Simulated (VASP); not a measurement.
Level of theory: LDA (Ceperley-Alder, Perdew-Zunger), VASP's LDA PAW potentials (set 64) (plane waves; VASP).

VASP ran on this input.

**QPOINTS**
```
k-points along high-symmetry lines
13
Line-mode
Cartesian
  0.000000   0.000000   0.000000 ! GAMMA
  0.000000   0.176939   0.000000 ! X

  0.000000   0.176939   0.000000 ! X
  0.044235   0.176939   0.044235 ! U

  0.132704   0.132704  -0.000000 ! K
  0.000000   0.000000   0.000000 ! GAMMA

  0.000000   0.000000   0.000000 ! GAMMA
  0.088470   0.088470   0.088470 ! L

  0.088470   0.088470   0.088470 ! L
  0.088470   0.176939  -0.000000 ! W

  0.088470   0.176939  -0.000000 ! W
  0.000000   0.176939   0.000000 ! X
```

INCAR:
```
! general
SYSTEM           = Ge
PREC             = Accurate
ENCUT            = 400
LREAL            = .FALSE.
LASPH            = .TRUE.

! electronic loop
EDIFF            = 1E-7
NELM             = 100
ALGO             = Normal
LMAXMIX          = 4

! smearing
ISMEAR           = 0
SIGMA            = 0.05

! ions
IBRION           = 6
NSW              = 1
ISIF             = 2
POTIM            = 0.015
NFREE            = 2

! output
LWAVE            = .FALSE.
LCHARG           = .FALSE.

! other
LPHON_DISPERSION = .TRUE.
```

File POSCAR:
```
Ge
1
    0.0000000000     8.4774931821     8.4774931821
    8.4774931821     0.0000000000     8.4774931821
    8.4774931821     8.4774931821     0.0000000000
Ge
54
Direct
  0.0000000000   0.0000000000   0.0000000000
  0.0000000000   0.0000000000   0.3333333333
  0.0000000000   0.0000000000   0.6666666667
  0.0000000000   0.3333333333   0.0000000000
  0.0000000000   0.3333333333   0.3333333333
  0.0000000000   0.3333333333   0.6666666667
  0.0000000000   0.6666666667   0.0000000000
  0.0000000000   0.6666666667   0.3333333333
  0.0000000000   0.6666666667   0.6666666667
  0.3333333333   0.0000000000   0.0000000000
  0.3333333333   0.0000000000   0.3333333333
  0.3333333333   0.0000000000   0.6666666667
  0.3333333333   0.3333333333   0.0000000000
  0.3333333333   0.3333333333   0.3333333333
  0.3333333333   0.3333333333   0.6666666667
  0.3333333333   0.6666666667   0.0000000000
  0.3333333333   0.6666666667   0.3333333333
  0.3333333333   0.6666666667   0.6666666667
  0.6666666667   0.0000000000   0.0000000000
  0.6666666667   0.0000000000   0.3333333333
  0.6666666667   0.0000000000   0.6666666667
  0.6666666667   0.3333333333   0.0000000000
  0.6666666667   0.3333333333   0.3333333333
  0.6666666667   0.3333333333   0.6666666667
  0.6666666667   0.6666666667   0.0000000000
  0.6666666667   0.6666666667   0.3333333333
  0.6666666667   0.6666666667   0.6666666667
  0.0833333333   0.0833333333   0.0833333333
  0.0833333333   0.0833333333   0.4166666667
  0.0833333333   0.0833333333   0.7500000000
  0.0833333333   0.4166666667   0.0833333333
  0.0833333333   0.4166666667   0.4166666667
  0.0833333333   0.4166666667   0.7500000000
  0.0833333333   0.7500000000   0.0833333333
  0.0833333333   0.7500000000   0.4166666667
  0.0833333333   0.7500000000   0.7500000000
  0.4166666667   0.0833333333   0.0833333333
  0.4166666667   0.0833333333   0.4166666667
  0.4166666667   0.0833333333   0.7500000000
  0.4166666667   0.4166666667   0.0833333333
  0.4166666667   0.4166666667   0.4166666667
  0.4166666667   0.4166666667   0.7500000000
  0.4166666667   0.7500000000   0.0833333333
  0.4166666667   0.7500000000   0.4166666667
  0.4166666667   0.7500000000   0.7500000000
  0.7500000000   0.0833333333   0.0833333333
  0.7500000000   0.0833333333   0.4166666667
  0.7500000000   0.0833333333   0.7500000000
  0.7500000000   0.4166666667   0.0833333333
  0.7500000000   0.4166666667   0.4166666667
  0.7500000000   0.4166666667   0.7500000000
  0.7500000000   0.7500000000   0.0833333333
  0.7500000000   0.7500000000   0.4166666667
  0.7500000000   0.7500000000   0.7500000000
```

KPOINTS:
```
Automatic mesh
0
Gamma
2 2 2
0 0 0
```

POTCAR, in this order: Ge_d (LDA.64 set). Program: vasp_std.

The run wrote:

### OUTCAR
```
 ion  position               nearest neighbor table
   1  0.000  0.000  0.000-  28 2.45  30 2.45  34 2.45  46 2.45
   2  0.000  0.000  0.333-  28 2.45  29 2.45  35 2.45  47 2.45
   3  0.000  0.000  0.667-  30 2.45  29 2.45  36 2.45  48 2.45
   4  0.000  0.333  0.000-  28 2.45  31 2.45  33 2.45  49 2.45
   5  0.000  0.333  0.333-  29 2.45  31 2.45  50 2.45  32 2.45
   6  0.000  0.333  0.667-  30 2.45  32 2.45  33 2.45  51 2.45
   7  0.000  0.667  0.000-  34 2.45  31 2.45  36 2.45  52 2.45
   8  0.000  0.667  0.333-  32 2.45  34 2.45  35 2.45  53 2.45
   9  0.000  0.667  0.667-  36 2.45  35 2.45  33 2.45  54 2.45
  10  0.333  0.000  0.000-  28 2.45  37 2.45  39 2.45  43 2.45
  11  0.333  0.000  0.333-  29 2.45  37 2.45  44 2.45  38 2.45
  12  0.333  0.000  0.667-  30 2.45  38 2.45  39 2.45  45 2.45
  13  0.333  0.333  0.000-  31 2.45  37 2.45  42 2.45  40 2.45
  14  0.333  0.333  0.333-  32 2.45  38 2.45  40 2.45  41 2.45
  15  0.333  0.333  0.667-  33 2.45  39 2.45  41 2.45  42 2.45
  16  0.333  0.667  0.000-  34 2.45  40 2.45  43 2.45  45 2.45
  17  0.333  0.667  0.333-  35 2.45  41 2.45  43 2.45  44 2.45
  18  0.333  0.667  0.667-  36 2.45  42 2.45  44 2.45  45 2.45
  19  0.667  0.000  0.000-  46 2.45  37 2.45  48 2.45  52 2.45
  20  0.667  0.000  0.333-  38 2.45  46 2.45  47 2.45  53 2.45
  21  0.667  0.000  0.667-  48 2.45  47 2.45  39 2.45  54 2.45
  22  0.667  0.333  0.000-  40 2.45  46 2.45  49 2.45  51 2.45
  23  0.667  0.333  0.333-  41 2.45  47 2.45  49 2.45  50 2.45
  24  0.667  0.333  0.667-  42 2.45  48 2.45  50 2.45  51 2.45
  25  0.667  0.667  0.000-  52 2.45  49 2.45  43 2.45  54 2.45
  26  0.667  0.667  0.333-  44 2.45  50 2.45  52 2.45  53 2.45
  27  0.667  0.667  0.667-  54 2.45  51 2.45  53 2.45  45 2.45
  28  0.083  0.083  0.083-   1 2.45   2 2.45   4 2.45  10 2.45
  29  0.083  0.083  0.417-   2 2.45   3 2.45   5 2.45  11 2.45
  30  0.083  0.083  0.750-   3 2.45   1 2.45   6 2.45  12 2.45
  31  0.083  0.417  0.083-   4 2.45   5 2.45   7 2.45  13 2.45
  32  0.083  0.417  0.417-   6 2.45   8 2.45  14 2.45   5 2.45
  33  0.083  0.417  0.750-   4 2.45   6 2.45   9 2.45  15 2.45
  34  0.083  0.750  0.083-   7 2.45   1 2.45   8 2.45  16 2.45
  35  0.083  0.750  0.417-   2 2.45   8 2.45   9 2.45  17 2.45
  36  0.083  0.750  0.750-   9 2.45   7 2.45   3 2.45  18 2.45
  37  0.417  0.083  0.083-  10 2.45  11 2.45  13 2.45  19 2.45
  38  0.417  0.083  0.417-  12 2.45  14 2.45  20 2.45  11 2.45
  39  0.417  0.083  0.750-  10 2.45  12 2.45  15 2.45  21 2.45
  40  0.417  0.417  0.083-  14 2.45  16 2.45  22 2.45  13 2.45
  41  0.417  0.417  0.417-  15 2.45  17 2.45  23 2.45  14 2.45
  42  0.417  0.417  0.750-  13 2.45  18 2.45  24 2.45  15 2.45
  43  0.417  0.750  0.083-  10 2.45  16 2.45  17 2.45  25 2.45
  44  0.417  0.750  0.417-  11 2.45  18 2.45  26 2.45  17 2.45
  45  0.417  0.750  0.750-  12 2.45  16 2.45  18 2.45  27 2.45
  46  0.750  0.083  0.083-  19 2.45   1 2.45  20 2.45  22 2.45
  47  0.750  0.083  0.417-   2 2.45  20 2.45  21 2.45  23 2.45
  48  0.750  0.083  0.750-  21 2.45  19 2.45   3 2.45  24 2.45
  49  0.750  0.417  0.083-   4 2.45  22 2.45  23 2.45  25 2.45
  50  0.750  0.417  0.417-   5 2.45  24 2.45  26 2.45  23 2.45
  51  0.750  0.417  0.750-   6 2.45  22 2.45  24 2.45  27 2.45
  52  0.750  0.750  0.083-  25 2.45  19 2.45   7 2.45  26 2.45
  53  0.750  0.750  0.417-   8 2.45  20 2.45  26 2.45  27 2.45
  54  0.750  0.750  0.750-  27 2.45  21 2.45  25 2.45   9 2.45
  LATTYP: Found a face centered cubic cell.
 ALAT       =    16.9549863642
 Subroutine PRICEL returns following result:
  LATTYP: Found a face centered cubic cell.
 ALAT       =     5.6516621208
 Subroutine GETGRP returns: Found 48 space group operations
The static configuration has the point symmetry T_d .
 The point group associated with its full space group is O_h .
The dynamic configuration has the point symmetry T_d .
 Subroutine INISYM returns: Found 48 space group operations
 Subroutine IBZKPT returns following result:
 Found      3 irreducible k-points:

 Following reciprocal coordinates:
            Coordinates               Weight
  0.000000  0.000000  0.000000      1.000000
  0.500000  0.000000  0.000000      4.000000
  0.500000  0.500000  0.000000      3.000000
 Subroutine IBZKPT_HF returns following result:
   k-points           NKPTS =      3   k-points in BZ     NKDIM =      3   number of bands    NBANDS=    453
...
```

### OSZICAR
```
       N       E                     dE             d eps       ncg     rms          rms(c)
DAV:   1     0.118030842829E+05    0.11803E+05   -0.25031E+05  2750   0.403E+03
DAV:   2     0.237668915869E+04   -0.94264E+04   -0.91495E+04  2718   0.925E+02
DAV:   3     0.949931887060E+02   -0.22817E+04   -0.21538E+04  2766   0.266E+02
DAV:   4    -0.259146809704E+03   -0.35414E+03   -0.33468E+03  3055   0.105E+02
DAV:   5    -0.283399888816E+03   -0.24253E+02   -0.23706E+02  3044   0.272E+01    0.184E+01
DAV:   6    -0.280830652363E+03    0.25692E+01   -0.84722E+00  3044   0.454E+00    0.963E+00
DAV:   7    -0.279260103818E+03    0.15705E+01   -0.20717E+00  3644   0.196E+00    0.132E+00
DAV:   8    -0.279257116842E+03    0.29870E-02   -0.16978E-01  3196   0.589E-01    0.568E-01
DAV:   9    -0.279260689629E+03   -0.35728E-02   -0.51935E-03  3012   0.140E-01    0.675E-02
DAV:  10    -0.279260633035E+03    0.56594E-04   -0.19574E-04  3356   0.270E-02    0.342E-02
DAV:  11    -0.279260644895E+03   -0.11860E-04   -0.29715E-05  3372   0.722E-03    0.380E-03
DAV:  12    -0.279260645721E+03   -0.82582E-06   -0.18483E-06  2412   0.201E-03    0.404E-03
DAV:  13    -0.279260645733E+03   -0.11612E-07   -0.11474E-07  1900   0.599E-04
   1 F= -.27926065E+03 E0= -.27925408E+03  d E =-.131380E-01
 Found     1 degrees of freedom:
       N       E                     dE             d eps       ncg     rms          rms(c)
DAV:   1    -0.279257777977E+03    0.28677E-02   -0.10033E+00  4948   0.163E+00    0.764E-02
DAV:   2    -0.279259399160E+03   -0.16212E-02   -0.16780E-02  6284   0.320E-01    0.352E-02
DAV:   3    -0.279259425935E+03   -0.26774E-04   -0.53827E-04  5444   0.184E-01    0.195E-02
DAV:   4    -0.279259425777E+03    0.15766E-06   -0.86179E-05  5500   0.123E-01    0.868E-03
DAV:   5    -0.279259430055E+03   -0.42783E-05   -0.57997E-05  5004   0.429E-02    0.303E-03
DAV:   6    -0.279259431619E+03   -0.15635E-05   -0.17937E-05  5220   0.214E-02    0.223E-03
DAV:   7    -0.279259431827E+03   -0.20856E-06   -0.35179E-06  4660   0.167E-02    0.122E-03
DAV:   8    -0.279259431861E+03   -0.33760E-07   -0.68901E-07  4572   0.676E-03
   2 F= -.27925943E+03 E0= -.27925287E+03  d E =-.131313E-01
       N       E                     dE             d eps       ncg     rms          rms(c)
DAV:   1    -0.279253813818E+03    0.56180E-02   -0.32830E+00  4956   0.292E+00    0.146E-01
DAV:   2    -0.279259283025E+03   -0.54692E-02   -0.57078E-02  6292   0.655E-01    0.697E-02
DAV:   3    -0.279259395634E+03   -0.11261E-03   -0.23298E-03  5532   0.399E-01    0.371E-02
DAV:   4    -0.279259405455E+03   -0.98211E-05   -0.40705E-04  5316   0.204E-01    0.156E-02
DAV:   5    -0.279259423912E+03   -0.18456E-04   -0.23918E-04  5004   0.979E-02    0.602E-03
DAV:   6    -0.279259429982E+03   -0.60706E-05   -0.73348E-05  5148   0.528E-02    0.379E-03
DAV:   7    -0.279259431247E+03   -0.12649E-05   -0.17142E-05  5540   0.313E-02    0.205E-03
DAV:   8    -0.279259431738E+03   -0.49043E-06   -0.57561E-06  5260   0.135E-02    0.947E-04
DAV:   9    -0.279259431991E+03   -0.25347E-06   -0.27151E-06  4100   0.866E-03    0.747E-04
DAV:  10    -0.279259431987E+03    0.45693E-08   -0.22974E-07  3284   0.632E-03
   3 F= -.27925943E+03 E0= -.27925287E+03  d E =-.131313E-01
```

**OUTCAR**
```
------------------------ aborting loop because EDIFF is reached ----------------------------------------
  FORCE on cell =-STRESS in cart. coord.  units (eV):
  Direction    XX          YY          ZZ          XY          YZ          ZX
  --------------------------------------------------------------------------------------
  Total       -9.3500773     -9.3471408     -9.3471408      0.0000000     -0.1347757      0.0000000
  in kB      -12.2940066    -12.2901455    -12.2901455      0.0000000     -0.1772106      0.0000000
  external PRESSURE =     -12.2914325 kB  Pullay stress =       0.0000000 kB
  volume of cell :     1218.52
      direct lattice vectors                 reciprocal lattice vectors
     0.000000000  8.477493182  8.477493182    -0.058979699  0.058979699  0.058979699
     8.477493182  0.000000000  8.477493182     0.058979699 -0.058979699  0.058979699
     8.477493182  8.477493182  0.000000000     0.058979699  0.058979699 -0.058979699
 POSITION                                       TOTAL-FORCE (eV/Angst)
 -----------------------------------------------------------------------------------
     -0.01500      0.00000      0.00000         0.166621     -0.000000      0.000000
      2.82583      2.82583      0.00000        -0.005190     -0.003210     -0.000887
      5.65166      5.65166      0.00000        -0.004123     -0.002150      0.000916
      2.82583      0.00000      2.82583        -0.005190     -0.000887     -0.003210
      5.65166      2.82583      2.82583        -0.003764      0.000179      0.000179
      8.47749      5.65166      2.82583         0.004501      0.001459     -0.001459
      5.65166      0.00000      5.65166        -0.004123      0.000916     -0.002150
      8.47749      2.82583      5.65166         0.004501     -0.001459      0.001459
     11.30332      5.65166      5.65166        -0.001921     -0.001660     -0.001660
      0.00000      2.82583      2.82583         0.004432      0.000333      0.000333
      2.82583      5.65166      2.82583        -0.001922     -0.001678      0.001678
      5.65166      8.47749      2.82583        -0.004123     -0.000916      0.002150
      2.82583      2.82583      5.65166        -0.001922      0.001678     -0.001678
      5.65166      5.65166      5.65166        -0.003764     -0.000179     -0.000179
      8.47749      8.47749      5.65166        -0.002648      0.000005     -0.001890
      5.65166      2.82583      8.47749        -0.004123      0.002150     -0.000916
      8.47749      5.65166      8.47749        -0.002648     -0.001890      0.000005
     11.30332      8.47749      8.47749        -0.000725     -0.000000      0.000000
      0.00000      5.65166      5.65166         0.004432     -0.000333     -0.000333
      2.82583      8.47749      5.65166        -0.005190      0.000887      0.003210
      5.65166     11.30332      5.65166        -0.003745      0.000167     -0.000167
      2.82583      5.65166      8.47749        -0.005190      0.003210      0.000887
      5.65166      8.47749      8.47749        -0.004509     -0.000000      0.000000
      8.47749     11.30332      8.47749        -0.002648      0.001890     -0.000005
      5.65166      5.65166     11.30332        -0.003745     -0.000167      0.000167
      8.47749      8.47749     11.30332        -0.002648     -0.000005      0.001890
     11.30332     11.30332     11.30332        -0.001921      0.001660      0.001660
      1.41292      1.41292      1.41292        -0.040214     -0.028899     -0.028899
      4.23875      4.23875      1.41292         0.002284      0.000349     -0.001883
      7.06458      7.06458      1.41292        -0.038974     -0.028129      0.028129
      4.23875      1.41292      4.23875         0.002284     -0.001883      0.000349
      7.06458      4.23875      4.23875        -0.000689     -0.000000      0.000000
      9.89041      7.06458      4.23875         0.003487      0.000635      0.000595
      7.06458      1.41292      7.06458        -0.038974      0.028129     -0.028129
      9.89041      4.23875      7.06458         0.003487      0.000595      0.000635
     12.71624      7.06458      7.06458         0.002336      0.000027      0.000027
      1.41292      4.23875      4.23875        -0.004350     -0.000000      0.000000
      4.23875      7.06458      4.23875         0.002284      0.001883     -0.000349
      7.06458      9.89041      4.23875         0.002397      0.001725     -0.000558
      4.23875      4.23875      7.06458         0.002284     -0.000349      0.001883
      7.06458      7.06458      7.06458         0.003421      0.001018      0.001018
      9.89041      9.89041      7.06458         0.001572     -0.000835      0.000835
      7.06458      4.23875      9.89041         0.002397     -0.000558      0.001725
      9.89041      7.06458      9.89041         0.001572      0.000835     -0.000835
     12.71624      9.89041      9.89041         0.002336     -0.000027     -0.000027
      1.41292      7.06458      7.06458        -0.040214      0.028899      0.028899
      4.23875      9.89041      7.06458         0.002382      0.001126     -0.001126
      7.06458     12.71624      7.06458         0.002397      0.000558     -0.001725
      4.23875      7.06458      9.89041         0.002382     -0.001126      0.001126
      7.06458      9.89041      9.89041         0.003421     -0.001018     -0.001018
      9.89041     12.71624      9.89041         0.003487     -0.000595     -0.000635
      7.06458      7.06458     12.71624         0.002397     -0.001725      0.000558
      9.89041      9.89041     12.71624         0.003487     -0.000635     -0.000595
     12.71624     12.71624     12.71624         0.002621     -0.000000      0.000000
 -----------------------------------------------------------------------------------
    total drift:                                0.002145     -0.000002     -0.000002
  FREE ENERGIE OF THE ION-ELECTRON SYSTEM (eV)
  ---------------------------------------------------
  free  energy   TOTEN  =      -279.2594319866 eV

  energy  without entropy=     -279.2463006397  energy(sigma->0) =     -279.25286631
```
(Selected blocks of OUTCAR.)

The cell is a supercell, built from Ge (diamond).
